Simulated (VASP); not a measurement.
Given:

```yaml
crystal:
  lattice:
    - [0.00000, 3.06603, 3.06603]
    - [3.06603, 0.00000, 3.06603]
    - [3.06603, 3.06603, 0.00000]
  atoms:
    - { symbol: Cr, position: [0.00000, 0.00000, 0.00000], spin: 3.7 }
    - { symbol: Te, position: [0.25000, 0.25000, 0.25000], spin: -0.1 }
```

Method: PBEsol GGA, VASP's PBE PAW potentials (set 64) (plane waves; VASP). Settings: 400 eV cut-off, 12×12×12 Γ-centred mesh, tetrahedra with Blöchl corrections, potentials Cr_pv Te.

Unless said otherwise, spin-orbit coupling is left out, though it shifts the bands of the heavy elements here.

Task: Estimate the cell moment, energy per atom (σ→0), band gap (on the k-mesh) with the smallest direct gap where there is one.

Result: 
| Quantity | Value |
|---|---|
| band gap (on the k-mesh) | none (metal, semimetal or under 0.01 eV) |
| cell moment | 4.00 μB |
| energy per atom (σ→0) | -634.4 kJ/mol-atom |

Task: Give the moment on each site (PAW-sphere projection).

Result: 
```json
[
 {"site": "Cr1", "moment (μB)": "3.66"},
 {"site": "Te2", "moment (μB)": "-0.15"}
]
```

Only differences to runs with the same potentials and settings are physical.

The structure was generated: CrTe was put into the zinc blende type (F-43m), which need not be its known phase. It was relaxed first, which changed the volume by -12 %.
